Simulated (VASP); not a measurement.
VASP, PAW. Cohesive energy of InN (wurtzite) (static; atoms at Hund's-rule spin).

```json
[
 {"level": "LDA", "cohesive energy (eV/atom)": "4.68"},
 {"level": "PBEsol", "cohesive energy (eV/atom)": "4.07"}
]
```

Estimate the cohesive energy from SCAN, PBE.

| Item | Value |
|---|---|
| SCAN | 3.65 eV/atom |
| PBE | 3.67 eV/atom |

Only levels that ran to the end are used. Left out are those held back, those with too coarse a band path, GW runs whose mesh misses a band edge, hybrids' fits of cells that aren't cubic and levels without matching references; a question may draw on a part of the rest.
